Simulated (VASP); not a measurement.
OSZICAR of a VASP run on ScS (space group Fm-3m):

OSZICAR:
```
       N       E                     dE             d eps       ncg     rms          rms(c)
DAV:   1     0.158073868854E+03    0.15807E+03   -0.73943E+03  1376   0.113E+03
DAV:   2    -0.575149762153E+01   -0.16383E+03   -0.15950E+03  1512   0.441E+02
DAV:   3    -0.160758016242E+02   -0.10324E+02   -0.99355E+01  2128   0.102E+02
DAV:   4    -0.163941179886E+02   -0.31832E+00   -0.31415E+00  2088   0.138E+01
DAV:   5    -0.164000338542E+02   -0.59159E-02   -0.58192E-02  1772   0.161E+00    0.955E+00
DAV:   6    -0.149932493409E+02    0.14068E+01   -0.51014E+00  2204   0.286E+01    0.443E+00
DAV:   7    -0.149568967209E+02    0.36353E-01   -0.22047E-01  2272   0.499E+00    0.241E+00
DAV:   8    -0.149476218212E+02    0.92749E-02   -0.42126E-02  2084   0.213E+00    0.603E-01
DAV:   9    -0.149461948398E+02    0.14270E-02   -0.45330E-03  2196   0.818E-01    0.320E-01
DAV:  10    -0.149462130268E+02   -0.18187E-04   -0.30822E-04  1912   0.190E-01    0.731E-02
DAV:  11    -0.149461462927E+02    0.66734E-04   -0.68869E-04  2212   0.335E-01    0.172E-02
DAV:  12    -0.149461400005E+02    0.62922E-05   -0.38795E-05  2204   0.750E-02    0.847E-03
DAV:  13    -0.149461399624E+02    0.38124E-07   -0.74731E-07  1176   0.109E-02
   1 F= -.14946140E+02 E0= -.14946073E+02  d E =-.149461E+02
       N       E                     dE             d eps       ncg     rms          rms(c)
DAV:   1    -0.154040665450E+02   -0.45793E+00   -0.13579E+01  1540   0.575E+01    0.555E+00
DAV:   2    -0.150173681707E+02    0.38670E+00   -0.94736E-01  1852   0.159E+01    0.173E+00
DAV:   3    -0.149574270314E+02    0.59941E-01   -0.17994E-01  2116   0.548E+00    0.651E-01
DAV:   4    -0.149553593508E+02    0.20677E-02   -0.57297E-03  1632   0.678E-01    0.480E-01
DAV:   5    -0.149551651694E+02    0.19418E-03   -0.95394E-04  2044   0.545E-01    0.806E-02
DAV:   6    -0.149551470601E+02    0.18109E-04   -0.87060E-05  2156   0.141E-01    0.358E-02
DAV:   7    -0.149551413517E+02    0.57084E-05   -0.18854E-05  2232   0.525E-02    0.607E-03
DAV:   8    -0.149551406913E+02    0.66037E-06   -0.17922E-06  1220   0.205E-02
   2 F= -.14955141E+02 E0= -.14955009E+02  d E =-.900073E-02
       N       E                     dE             d eps       ncg     rms          rms(c)
DAV:   1    -0.150324104778E+02   -0.77269E-01   -0.21608E+00  1568   0.232E+01    0.213E+00
DAV:   2    -0.149717426750E+02    0.60668E-01   -0.16148E-01  1884   0.653E+00    0.664E-01
DAV:   3    -0.149628206249E+02    0.89221E-02   -0.24651E-02  2096   0.186E+00    0.211E-01
DAV:   4    -0.149624120024E+02    0.40862E-03   -0.11078E-03  1936   0.324E-01    0.182E-01
DAV:   5    -0.149623529723E+02    0.59030E-04   -0.11225E-04  2096   0.138E-01    0.181E-02
DAV:   6    -0.149623517862E+02    0.11862E-05   -0.29194E-05  2216   0.513E-02    0.159E-02
DAV:   7    -0.149623510444E+02    0.74178E-06   -0.18582E-06  1276   0.201E-02
   3 F= -.14962351E+02 E0= -.14962250E+02  d E =-.162111E-01
```

Which electronic solver shows in the log?

It is blocked Davidson (ALGO = Normal, or the opening steps of other solvers). The INCAR had ALGO = Normal.

Can the final energy be trusted as converged?

The calculation finished and met its thresholds. It stopped with EDIFF = 1E-6, NELM = 100, NSW = 60 and EDIFFG = -0.01 after 3 ionic steps (PBEsol GGA, plane waves, VASP's PBE PAW potentials (set 64)). Energy and stress use the plane-wave basis of the starting cell.

The structure comes from a computed database's ScS entry (Fm-3m); how it stands against other phases isn't given here. This run relaxes it. Symmetry was kept, so distortions that lower it aren't found. The electron count is odd and the run is not spin-polarised, which forces a metal.
